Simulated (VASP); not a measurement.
# Te2Pd3 (P4mm) in VASP: relaxation of cell and atoms with PBE

Aim: the relaxation of cell and atoms of Te2Pd3 with PBE.

Everything below comes from runs of VASP 6.6.1. Logs are shortened: lines on timing, memory, paths and dates and some standing lists are left out, and cuts for length are marked.

## Step 1: The cell of the first run

It takes space group P4mm (No. 99, tetragonal). The conventional cell has a = 4.103 Å, b = 4.103 Å, c = 6.412 Å, α = 90.00°, β = 90.00°, γ = 90.00°. Te (site symmetry 4mm) has 5 Pd at 2.64 to 2.66 Å within 3.5 Å. Te (site symmetry 4mm) has 8 Pd at 2.84 to 2.90 Å within 3.7 Å. Within 3.5 Å of Pd (site symmetry 2mm) lie 4 Te at 2.66 to 2.84 Å and 6 Pd at 2.90 to 2.91 Å. Within 3.5 Å of Pd (site symmetry 4mm) lie 5 Te at 2.64 to 2.90 Å and 4 Pd at 2.91 Å.

The cell was generated, and may not be a known phase.

## Step 2: Relaxation of cell and atoms, PBE

File INCAR:

```
SYSTEM = Te2Pd3
PREC     = Accurate       ! precision mode
ENCUT    = 500            ! plane-wave cutoff, eV
EDIFF    = 1E-7           ! SCF threshold, eV
ISMEAR   = 0              ! smearing method
SIGMA    = 0.1            ! smearing width, eV
LREAL    = .False.        ! projectors in reciprocal space
LASPH    = .True.         ! aspherical terms in the spheres
NELM     = 120            ! most SCF steps
ALGO     = Normal         ! electronic algorithm
ISIF     = 3              ! what is computed and relaxed
LWAVE    = .False.        ! write WAVECAR
LCHARG   = .False.        ! write CHGCAR
GGA      = PE             ! functional
IBRION   = 2              ! ionic algorithm
NSW      = 100            ! ionic steps
EDIFFG   = -0.01          ! ionic threshold
GGA_COMPAT= .False.      
NELMIN   = 4
```

File KPOINTS:

```
Automatic mesh
0
Gamma
  10 10 6
  0 0 0
```

File POSCAR:

```
Te2Pd3
1.0
    4.1033958000      0.0000000000      0.0000000000
    0.0000000000      4.1033958000      0.0000000000
    0.0000000000      0.0000000000      6.4124078000
Te Pd
2 3
Direct
    0.0000000000      0.0000000000      0.7159030000
    0.5000000000      0.5000000000      0.2883140000
    0.5000000000      0.0000000000      0.9810750000
    0.0000000000      0.5000000000      0.9810750000
    0.0000000000      0.0000000000      0.3036330000
```

Potentials or basis: VASP PAW PBE potentials, release 64 (Te, Pd).

Started as:

```sh
$ cat potpaw_PBE.64/Te/POTCAR potpaw_PBE.64/Pd/POTCAR > POTCAR
$ mpirun -np 1 vasp_std > vasp.out
```

OUTCAR:

```text
SYSTEM = Te2Pd3
   PREC = Accurate
   ENCUT = 500
   EDIFF = 1E-7
   ISMEAR = 0
   LREAL = .False.
   LASPH = .True.
   NELM = 120
   ISIF = 3
   GGA = PE
   IBRION = 2
   NSW = 100
   EDIFFG = -0.01
   NELMIN = 4

 ion  position               nearest neighbor table
   1  0.000  0.000  0.716-   5 2.64   4 2.66   3 2.66   4 2.66   3 2.66
   2  0.500  0.500  0.288-   3 2.84   4 2.84   3 2.84   4 2.84   5 2.90   5 2.90   5 2.90   5 2.90

   3  0.500  0.000  0.981-   1 2.66   1 2.66   2 2.84   2 2.84   4 2.90   4 2.90   4 2.90   4 2.90
                             5 2.91   5 2.91
   4  0.000  0.500  0.981-   1 2.66   1 2.66   2 2.84   2 2.84   3 2.90   3 2.90   3 2.90   3 2.90
                             5 2.91   5 2.91
   5  0.000  0.000  0.304-   1 2.64   2 2.90   2 2.90   2 2.90   2 2.90   4 2.91   4 2.91   3 2.91
                             3 2.91

  LATTYP: Found a simple tetragonal cell.
 ALAT       =     4.1033958000
 C/A-ratio  =     1.5627075994

  Lattice vectors:

 A1 = (   4.1033958000,   0.0000000000,   0.0000000000)
 A2 = (   0.0000000000,   4.1033958000,   0.0000000000)
 A3 = (   0.0000000000,   0.0000000000,   6.4124078000)

Analysis of symmetry for initial positions (statically):
=====================================================================
 Subroutine PRICEL returns:
 Original cell was already a primitive cell.

 Routine SETGRP: Setting up the symmetry group for a
 simple tetragonal supercell.

 Subroutine GETGRP returns: Found  8 space group operations
 (whereof  8 operations were pure point group operations)
 out of a pool of 16 trial point group operations.

The static configuration has the point symmetry C_4v.

Analysis of symmetry for dynamics (positions and initial velocities):
=====================================================================
 Subroutine PRICEL returns:
 Original cell was already a primitive cell.

 Routine SETGRP: Setting up the symmetry group for a
 simple tetragonal supercell.

 Subroutine GETGRP returns: Found  8 space group operations
 (whereof  8 operations were pure point group operations)
 out of a pool of 16 trial point group operations.

The dynamic configuration has the point symmetry C_4v.

 Subroutine INISYM returns: Found  8 space group operations
 (whereof  8 operations are pure point group operations),
 and found     1 'primitive' translations

----------------------------------------------------------------------------------------

                                     Primitive cell

  volume of cell :     107.9712

  direct lattice vectors                    reciprocal lattice vectors
     4.103395800  0.000000000  0.000000000     0.243700595  0.000000000  0.000000000
     0.000000000  4.103395800  0.000000000     0.000000000  0.243700595  0.000000000
     0.000000000  0.000000000  6.412407800     0.000000000  0.000000000  0.155947661

  length of vectors
     4.103395800  4.103395800  6.412407800     0.243700595  0.243700595  0.155947661

  position of ions in fractional coordinates (direct lattice)
     0.000000000  0.000000000  0.715903000
     0.500000000  0.500000000  0.288314000
     0.500000000  0.000000000  0.981075000
     0.000000000  0.500000000  0.981075000
     0.000000000  0.000000000  0.303633000

  ion indices of the primitive-cell ions
   primitive index   ion index
                 1           1
                 2           2
                 3           3
                 4           4
                 5           5

----------------------------------------------------------------------------------------

 KPOINTS: Automatic mesh

Automatic generation of k-mesh.
 Grid dimensions read from file:
 generate k-points for:   10   10    6

 Generating k-lattice:

  Cartesian coordinates                     Fractional coordinates (reciprocal lattice)
     0.024370060  0.000000000  0.000000000     0.100000000  0.000000000  0.000000000
     0.000000000  0.024370060  0.000000000     0.000000000  0.100000000  0.000000000
     0.000000000  0.000000000  0.025991277     0.000000000  0.000000000  0.166666667

  Length of vectors
     0.024370060  0.024370060  0.025991277

  Shift w.r.t. Gamma in fractional coordinates (k-lattice)
     0.000000000  0.000000000  0.000000000

 Subroutine IBZKPT returns following result:
 ===========================================

 Found     84 irreducible k-points:

 Following reciprocal coordinates:
            Coordinates               Weight
  0.000000  0.000000  0.000000      1.000000
  0.100000  0.000000  0.000000      4.000000
  0.200000  0.000000  0.000000      4.000000
  0.300000  0.000000  0.000000      4.000000
  0.400000  0.000000  0.000000      4.000000
  0.500000  0.000000  0.000000      2.000000
[... 16 lines left out ...]
  0.100000  0.000000  0.166667      8.000000
  0.200000  0.000000  0.166667      8.000000
 [... further k-points ...]
   k-points           NKPTS =     84   k-points in BZ     NKDIM =     84   number of bands    NBANDS=     25
   number of dos      NEDOS =    301   number of ions     NIONS =      5
   total plane-waves  NPLWV =  43200
   dimension x,y,z NGX =    30 NGY =   30 NGZ =   48
   dimension x,y,z NGXF=    60 NGYF=   60 NGZF=   96
   ions per type =               2   3
   NGX,Y,Z   is equivalent  to a cutoff of  12.15, 12.15, 12.44 a.u.
   NGXF,Y,Z  is equivalent  to a cutoff of  24.31, 24.31, 24.89 a.u.
 SYSTEM =  Te2Pd3
   PREC   = accura    normal or accurate (medium, high low for compatibility)
   ISTART =      0    job   : 0-new  1-cont  2-samecut
   ICHARG =      2    charge: 1-file 2-atom 10-const
   ISPIN  =      1    spin polarized calculation?
   LNONCOLLINEAR =      F non collinear calculations
   LSORBIT =      F    spin-orbit coupling
   LASPH  =      T    aspherical Exc in radial PAW
   ENCUT  =  500.0 eV  36.75 Ry    6.06 a.u.   7.48  7.48 11.69*2*pi/ulx,y,z
   NELM   =    120;   NELMIN=  4; NELMDL= -5     # of ELM steps
   EDIFF  = 0.1E-06   stopping-criterion for ELM
   LREAL  =      F    real-space projection
   EDIFFG = -.1E-01   stopping-criterion for IOM
   NSW    =    100    number of steps for IOM
   IBRION =      2    ionic relax: 0-MD 1-quasi-New 2-CG
   NFREE  =      1    steps in history (QN), initial steepest desc. (CG)
   ISIF   =      3    stress and relaxation
   ISYM   =      2    0-nonsym 1-usesym 2-fastsym
   POTIM  = 0.5000    time-step for ionic-motion
   TEBEG  =    0.0;   TEEND  =   0.0 temperature during run
   PSTRESS=    0.0 pullay stress
   NELECT =      42.0000    total number of electrons
   NUPDOWN=      -1.0000    fix difference up-down
   EMIN   =  10.00;   EMAX   =-10.00  energy-range for DOS
   EFERMI =   0.00;   METHOD = LEGACY
   ISMEAR =     0;   SIGMA  =   0.10  broadening in eV -4-tet -1-fermi 0-gaus
   EFERMI_NEDOS =   21; number of points for ismear=-14 and -15
   IALGO  =     38    algorithm
   IMIX   =      4    mixing-type and parameters
     AMIX     =   0.40;   BMIX     =  1.00
     AMIX_MAG =   1.60;   BMIX_MAG =  1.00
  volume/ion in A,a.u.               =      21.59       145.73
  Fermi-wavevector in a.u.,A,eV,Ry     =   1.195057  2.258330 19.431312  1.428161
  Thomas-Fermi vector in A             =   2.331032
   LORBIT       =      0    0 simple, 1 ext, 2 COOP (PROOUT), +10 PAW based schemes
   GGA     = PE    functional components
   LHFCALC =     F    Hartree Fock is set to
   AEXX    =    0.0000 exact exchange contribution
   IVDW    =     0    specifies the selected vdW correction
   LEPSILON=     F    determine dielectric tensor
   LRPA    =     F    only Hartree local field effects (RPA)
 conjugate gradient relaxation of ions
 non-spin polarized calculation
 Gauss-broadening in eV      SIGMA  =   0.10
  energy-cutoff  :      500.00
  volume of cell :      107.97
 maximum number of plane-waves:      2776
 NGX is ok and might be reduce to    30
   NGX = 15   NGY = 15   NGZ = 23

--------------------------------------- Ionic step        1  -------------------------------------------

 number of electron      42.0000011 magnetization

 Free energy of the ion-electron system (eV)
  ---------------------------------------------------
  ext. energy  EPLUGINS =         0.00000000
  ---------------------------------------------------
  free energy    TOTEN  =       -23.42576852 eV

  energy without entropy =      -23.40516506  energy(sigma->0) =      -23.41546679

------------------------ aborting loop because EDIFF is reached ----------------------------------------

  FORCE on cell =-STRESS in cart. coord.  units (eV):
  Direction    XX          YY          ZZ          XY          YZ          ZX
  --------------------------------------------------------------------------------------
  -------------------------------------------------------------------------------------
  Total       -0.1044680     -0.1044680     -0.1272509      0.0000000      0.0000000     -0.0000000
  in kB       -1.5501934     -1.5501934     -1.8882670      0.0000000      0.0000000     -0.0000000
  external PRESSURE =      -1.6628846 kB  Pullay stress =       0.0000000 kB
[... 63 lines left out ...]
  energy  without entropy=      -23.4052225835  energy(sigma->0) =      -23.41549626

--------------------------------------- Ionic step        3  -------------------------------------------

 number of electron      42.0000010 magnetization

 Free energy of the ion-electron system (eV)
  ---------------------------------------------------
  ext. energy  EPLUGINS =         0.00000000
  ---------------------------------------------------
  free energy    TOTEN  =       -23.42586893 eV

  energy without entropy =      -23.40529434  energy(sigma->0) =      -23.41558164

 E-fermi :   8.0737     XC(G=0): -10.9121

 val. band max:        8.0656513917   @ k =   0.3000   0.0000   0.0000
 cond. band min:       8.0803469206   @ k =   0.5000   0.0000   0.1667
 fundamental gap:      0.0146955289
 Fermi energy:         8.0737093159

 k-point     1 :       0.0000    0.0000    0.0000
  band No.  band energies     occupation
      1      -4.6886      2.00000
      2      -3.6208      2.00000
      3       2.0342      2.00000
      4       3.3072      2.00000
      5       3.3072      2.00000
      6       3.3962      2.00000
[... 661 lines left out ...]
     24      10.6538      0.00000
     25      12.5175      0.00000

 [... further k-points ...]

------------------------ aborting loop because EDIFF is reached ----------------------------------------

  FORCE on cell =-STRESS in cart. coord.  units (eV):
  Direction    XX          YY          ZZ          XY          YZ          ZX
  --------------------------------------------------------------------------------------
  -------------------------------------------------------------------------------------
  Total        0.0104741      0.0104741      0.0014333      0.0000000      0.0000000      0.0000000
  in kB        0.1556821      0.1556821      0.0213046      0.0000000      0.0000000      0.0000000
  external PRESSURE =       0.1108896 kB  Pullay stress =       0.0000000 kB
[... 20 lines left out ...]
  FREE ENERGIE OF THE ION-ELECTRON SYSTEM (eV)
  ---------------------------------------------------
  free  energy   TOTEN  =       -23.4258689293 eV

  energy  without entropy=      -23.4052943426  energy(sigma->0) =      -23.41558164

 reached required accuracy - stopping structural energy minimisation
```

It took 7.9 min on 1 thread of Oxide Virtual Turin-like, shared host; peak memory 0.31 GiB.

What came out:

* Free energy: -23.4259 eV
* Relaxed volume: 21.56 Å³/atom
* Relaxed cell: a = 4.101 Å, b = 4.101 Å, c = 6.408 Å, α = 90.00°, β = 90.00°, γ = 90.00°
* Space group after relaxing (to 0.1 Å): P4mm (No. 99)
* Energy gained by relaxing: 0.0 meV/atom
* Ionic steps: 3
* Pressure after relaxing: 0.0 GPa
* Largest force after relaxing: 0.005 eV/Å
* Band gap on the k mesh: zero (bands 21 and 22 overlap by 1.54 eV)

Forces on the atoms (eV/Å):
```
Te   0.000  0.000 -0.005
Te   0.000  0.000 -0.001
Pd   0.000  0.000  0.001
Pd   0.000  0.000  0.001
Pd   0.000  0.000  0.005
```

Step by step:
```tsv
step	energy change (eV)	largest force (eV/Å)	pressure (GPa)	volume (Å³)
1	0.0000	0.0166	-0.17	107.97
2	0.0000	0.0210	0.18	107.62
3	-0.0001	0.0054	0.01	107.79
```

Final structure:
```
Te Pd
1.0
     4.10129    0.00000    0.00000
     0.00000    4.10129    0.00000
     0.00000    0.00000    6.40839
Te Pd
2 3
Direct
  0.00000 0.00000 0.71594
  0.50000 0.50000 0.28825
  0.50000 0.00000 0.98108
  0.00000 0.50000 0.98108
  0.00000 0.00000 0.30364
```

Levels at points of the mesh, in eV from the Fermi level:
| k point | band 17 | band 18 | band 19 | band 20 | band 21 | band 22 | band 23 | band 24 | band 25 |
| --- | --- | --- | --- | --- | --- | --- | --- | --- | --- |
| (0.00, 0.00, 0.00) | -1.41 | -1.41 | -1.41 | -0.58 | -0.09 | 1.13 | 1.13 | 1.30 | 4.47 |
| (0.50, 0.00, 0.00) | -2.12 | -1.73 | -1.36 | -0.78 | -0.07 | 0.54 | 1.73 | 3.83 | 4.99 |
| (0.50, 0.50, 0.00) | -1.87 | -1.80 | -1.80 | -1.60 | -1.31 | -0.28 | -0.28 | 1.72 | 3.04 |
| (0.00, 0.00, 0.50) | -1.42 | -0.96 | -0.86 | -0.86 | -0.58 | 0.88 | 0.88 | 2.92 | 4.62 |
| (0.50, 0.00, 0.50) | -2.04 | -1.89 | -1.73 | 0.38 | 1.25 | 1.41 | 1.81 | 2.39 | 2.48 |
| (0.50, 0.50, 0.50) | -2.14 | -1.87 | -1.71 | -1.66 | -1.60 | -0.12 | -0.12 | 4.49 | 5.01 |

Caveat: spin-orbit coupling is left out, which moves the levels of the heavy elements.
